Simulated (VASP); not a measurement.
Computed with PBEsol GGA, VASP's PBE PAW potentials (set 64) (plane waves; VASP).

VASP input:

### KPOINTS
```
Automatic mesh
0
Gamma
8 8 4
0 0 0
```

### INCAR
```
SYSTEM = ZrS2
PREC = Accurate
ENCUT = 530
EDIFF = 1E-7
NELM = 100
ALGO = Normal
LREAL = .FALSE.
LASPH = .TRUE.
ISMEAR = 0
SIGMA = 0.05
GGA = PS
LMAXMIX = 4
LWAVE = .FALSE.
LCHARG = .FALSE.
IBRION = 6
ISIF = 3
NFREE = 2
POTIM = 0.015
NSW = 1
```

POSCAR:
```
ZrS2
1
    1.8147401680    -3.1432221951    -0.0000000000
    1.8147401680     3.1432221951     0.0000000000
    0.0000000000     0.0000000000     5.8679848074
Zr S
1 2
Direct
  0.0000000000   0.0000000000   0.0000000000
  0.3333330000   0.6666670000   0.2475190258
  0.6666670000   0.3333330000   0.7524809742
```

POTCAR, in this order: Zr_sv S (PBE.64 set). Program: vasp_std.

Output of the run:

**OSZICAR**
```
       N       E                     dE             d eps       ncg     rms          rms(c)
DAV:   1     0.178044404648E+03    0.17804E+03   -0.12392E+04  1120   0.142E+03
DAV:   2    -0.144508045961E+02   -0.19250E+03   -0.19015E+03  1504   0.316E+02
DAV:   3    -0.242908640228E+02   -0.98401E+01   -0.98282E+01  1976   0.689E+01
DAV:   4    -0.244961911563E+02   -0.20533E+00   -0.20529E+00  1640   0.864E+00
DAV:   5    -0.245009277229E+02   -0.47366E-02   -0.47365E-02  1800   0.109E+00    0.178E+01
DAV:   6    -0.226392970694E+02    0.18616E+01   -0.76247E+00  1312   0.158E+01    0.854E+00
DAV:   7    -0.225595420122E+02    0.79755E-01   -0.65515E-01  1752   0.485E+00    0.349E+00
DAV:   8    -0.225586549474E+02    0.88706E-03   -0.68801E-02  1608   0.182E+00    0.782E-01
DAV:   9    -0.225583881895E+02    0.26676E-03   -0.82759E-03  1560   0.684E-01    0.400E-01
DAV:  10    -0.225585446531E+02   -0.15646E-03   -0.18111E-03  1704   0.325E-01    0.172E-01
DAV:  11    -0.225584915287E+02    0.53124E-04   -0.20678E-04  1520   0.102E-01    0.438E-02
DAV:  12    -0.225585072574E+02   -0.15729E-04   -0.52923E-05  1432   0.473E-02    0.244E-02
DAV:  13    -0.225585056171E+02    0.16403E-05   -0.43582E-06  1560   0.117E-02    0.998E-03
DAV:  14    -0.225585057671E+02   -0.15002E-06   -0.10559E-06  1584   0.589E-03    0.181E-03
DAV:  15    -0.225585058050E+02   -0.37962E-07   -0.71696E-08   920   0.168E-03
   1 F= -.22558506E+02 E0= -.22558506E+02  d E =-.375239E-28
 Found     4 degrees of freedom:
 Adding 6 more for cell shape distortion
```

File OUTCAR:
```
------------------------ aborting loop because EDIFF is reached ----------------------------------------
  FORCE on cell =-STRESS in cart. coord.  units (eV):
  Direction    XX          YY          ZZ          XY          YZ          ZX
  --------------------------------------------------------------------------------------
  Total       -0.0124322     -0.0124322      0.0349990      0.0000000      0.0000000      0.0000000
  in kB       -0.2975420     -0.2975420      0.8376414      0.0000000      0.0000000      0.0000000
  external PRESSURE =       0.0808524 kB  Pullay stress =       0.0000000 kB
  volume of cell :       66.94
      direct lattice vectors                 reciprocal lattice vectors
     1.814740168 -3.143222195  0.000000000     0.275521537 -0.159072432  0.000000000
     1.814740168  3.143222195  0.000000000     0.275521537  0.159072432  0.000000000
     0.000000000  0.000000000  5.867984807     0.000000000  0.000000000  0.170416256
 POSITION                                       TOTAL-FORCE (eV/Angst)
 -----------------------------------------------------------------------------------
      0.00000      0.00000      0.00000        -0.000000     -0.000000      0.000000
      1.81474      1.04774      1.45244         0.000000      0.000000      0.007000
      1.81474     -1.04774      4.41555         0.000000     -0.000000     -0.007000
 -----------------------------------------------------------------------------------
    total drift:                               -0.000000      0.000000      0.000000
  FREE ENERGIE OF THE ION-ELECTRON SYSTEM (eV)
  ---------------------------------------------------
  free  energy   TOTEN  =       -22.5585058050 eV

  energy  without entropy=      -22.5585058050  energy(sigma->0) =      -22.55850581
```
(Selected blocks of OUTCAR.)

stdout:
```
...
       N       E                     dE             d eps       ncg     rms          rms(c)
DAV:   1     0.178044404648E+03    0.17804E+03   -0.12392E+04  1120   0.142E+03
DAV:   2    -0.144508045961E+02   -0.19250E+03   -0.19015E+03  1504   0.316E+02
DAV:   3    -0.242908640228E+02   -0.98401E+01   -0.98282E+01  1976   0.689E+01
DAV:   4    -0.244961911563E+02   -0.20533E+00   -0.20529E+00  1640   0.864E+00
DAV:   5    -0.245009277229E+02   -0.47366E-02   -0.47365E-02  1800   0.109E+00    0.178E+01
DAV:   6    -0.226392970694E+02    0.18616E+01   -0.76247E+00  1312   0.158E+01    0.854E+00
DAV:   7    -0.225595420122E+02    0.79755E-01   -0.65515E-01  1752   0.485E+00    0.349E+00
DAV:   8    -0.225586549474E+02    0.88706E-03   -0.68801E-02  1608   0.182E+00    0.782E-01
DAV:   9    -0.225583881895E+02    0.26676E-03   -0.82759E-03  1560   0.684E-01    0.400E-01
DAV:  10    -0.225585446531E+02   -0.15646E-03   -0.18111E-03  1704   0.325E-01    0.172E-01
DAV:  11    -0.225584915287E+02    0.53124E-04   -0.20678E-04  1520   0.102E-01    0.438E-02
DAV:  12    -0.225585072574E+02   -0.15729E-04   -0.52923E-05  1432   0.473E-02    0.244E-02
DAV:  13    -0.225585056171E+02    0.16403E-05   -0.43582E-06  1560   0.117E-02    0.998E-03
DAV:  14    -0.225585057671E+02   -0.15002E-06   -0.10559E-06  1584   0.589E-03    0.181E-03
DAV:  15    -0.225585058050E+02   -0.37962E-07   -0.71696E-08   920   0.168E-03
   1 F= -.22558506E+02 E0= -.22558506E+02  d E =-.375239E-28
 Found     4 degrees of freedom:
 Adding 6 more for cell shape distortion
 Finite differences POTIM= 0.01500 DOF=  10

 -----------------------------------------------------------------------------
|                                                                             |
|     EEEEEEE  RRRRRR   RRRRRR   OOOOOOO  RRRRRR      ###     ###     ###     |
|     E        R     R  R     R  O     O  R     R     ###     ###     ###     |
|     E        R     R  R     R  O     O  R     R     ###     ###     ###     |
|     EEEEE    RRRRRR   RRRRRR   O     O  RRRRRR       #       #       #      |
|     E        R   R    R   R    O     O  R   R                               |
|     E        R    R   R    R   O     O  R    R      ###     ###     ###     |
|     EEEEEEE  R     R  R     R  OOOOOOO  R     R     ###     ###     ###     |
|                                                                             |
|     RE_READ_KPOINTS: the new IBZ does not contain all k-points of the       |
|     original IBZ.                                                           |
|                                                                             |
|     ... try setting KBLOWUP=.FALSE.                                         |
|     ... as a last resort: switch off symmetry                               |
|                                                                             |
|       ---->  I REFUSE TO CONTINUE WITH THIS SICK JOB ... BYE!!! <----       |
|                                                                             |
 -----------------------------------------------------------------------------
```

VASP stops with an error: RE_READ_KPOINTS: the new IBZ does not contain all k-points of the original IBZ. ... try setting KBLOWUP=.FALSE. ... as a last resort: switch off symmetry ----> I REFUSE TO CONTINUE WITH THIS SICK JOB ... BYE!!! <----

Without a dispersion term in the relaxation, distances and binding between the weakly bound layers, chains or molecules are unreliable, and so is what depends on them.

The compound is ZrS2 in the 1T layered structure. It was relaxed first.
